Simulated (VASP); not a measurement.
```xyz
1
Lattice="-0.0044 1.7563 1.7563 1.7519 0.0000 1.7519 1.7563 1.7563 -0.0044" Properties=species:S:1:pos:R:3 pbc="T T T"
Ni     0.0000     0.0000     0.0000
```
Starting moments (μB, in the order of the record's atoms Ni): 0.6.

All values below come from PBE GGA, VASP's PBE PAW potentials (set 64) (plane waves; VASP). Numerical set-up: 480 eV cut-off, 16×16×16 Γ-centred mesh, first-order Methfessel-Paxton smearing of 0.10 eV, potentials Ni.

### Question
Estimate the cell moment, energy per atom (σ→0), band gap (on the k-mesh) with the smallest direct gap where there is one.

### Answer

| Quantity | Result |
|---|---|
| band gap (on the k-mesh) | none (metal, semimetal or under 0.01 eV) |
| cell moment | 0.59 μB |
| energy per atom (σ→0) | -5.470 eV/atom |

### Question
Give the moment on each site (PAW-sphere projection).

### Answer

```
site  moment (μB)
----  -----------
Ni1          0.60
```

Only differences to runs with the same potentials and settings are physical.

The compound is Ni in the fcc structure. This cell was strained or had an atom moved on purpose.
